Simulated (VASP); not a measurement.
Here is the system:

```
CdS
1.0
    0.00000     2.91323     2.91323
    2.91323     0.00000     2.91323
    2.91323     2.91323     0.00000
Cd S
1 1
Direct
  0.00000   0.00000   0.00000
  0.25000   0.25000   0.25000
```

Level of theory: PBEsol GGA, VASP's PBE PAW potentials (set 64) (plane waves; VASP). Settings: 480 eV cut-off, 10×10×10 Γ-centred mesh, Gaussian smearing of 0.050 eV, potentials Cd S.

Each row applies one change to this cell, which was relaxed at other settings and keeps the small stress of the first row; at a fixed cut-off the stress holds a Pulay part, so it need not integrate to ΔE exactly. Stress is in GPa, positive when the cell is compressed; gaps are those on the k-mesh, and 0.00 means metallic.

| change | ΔE (meV/atom) | σxx | σyy | σzz | largest shear component, with its sign (GPa) | gap (eV) |
|---|---|---|---|---|---|---|
| none | 0.0 | 0.30 | 0.30 | 0.30 | 0.00 | 1.02 |
| uniaxial strain of +0.5 % along z | -0.1 | 0.02 | 0.02 | -0.08 | 0.00 | 1.00 |
| uniaxial strain of -0.5 % along z | 0.4 | 0.59 | 0.59 | 0.68 | 0.00 | 1.02 |
| uniaxial strain of +1.0 % along z | 0.0 | -0.25 | -0.25 | -0.45 | 0.00 | 0.98 |
| uniaxial strain of -1.0 % along z | 1.1 | 0.88 | 0.88 | 1.06 | 0.00 | 1.02 |
| uniaxial strain of +1.5 % along z | 0.5 | -0.51 | -0.51 | -0.82 | 0.00 | 0.97 |
| uniaxial strain of -1.5 % along z | 2.2 | 1.19 | 1.19 | 1.45 | 0.00 | 1.02 |
| uniaxial strain of +2.0 % along z | 1.2 | -0.76 | -0.76 | -1.18 | 0.00 | 0.95 |
| uniaxial strain of -2.0 % along z | 3.5 | 1.51 | 1.51 | 1.84 | 0.00 | 1.02 |
| uniaxial strain of +2.5 % along z | 2.2 | -1.00 | -1.00 | -1.54 | 0.00 | 0.94 |
| uniaxial strain of -2.5 % along z | ? | ? | ? | ? | ? | ? |
| uniaxial strain of +3.0 % along z | 3.5 | -1.24 | -1.24 | -1.90 | 0.00 | 0.92 |
| uniaxial strain of -3.0 % along z | ? | ? | ? | ? | ? | ? |

Q: Fill in the missing entries.

A: 
- uniaxial strain of -2.5 % along z, ΔE (meV/atom): 5.1
- uniaxial strain of -2.5 % along z, σxx: 1.83
- uniaxial strain of -2.5 % along z, σyy: 1.83
- uniaxial strain of -2.5 % along z, σzz: 2.24
- uniaxial strain of -2.5 % along z, largest shear component, with its sign (GPa): 0.00
- uniaxial strain of -2.5 % along z, gap (eV): 1.02
- uniaxial strain of -3.0 % along z, ΔE (meV/atom): 7.0
- uniaxial strain of -3.0 % along z, σxx: 2.17
- uniaxial strain of -3.0 % along z, σyy: 2.17
- uniaxial strain of -3.0 % along z, σzz: 2.64
- uniaxial strain of -3.0 % along z, largest shear component, with its sign (GPa): 0.00
- uniaxial strain of -3.0 % along z, gap (eV): 1.02

Failed runs are left out, and for metals the shear rows, which the mesh's noise covers.

The compound is CdS in the zinc blende structure, a metastable form; wurtzite is the usual one.
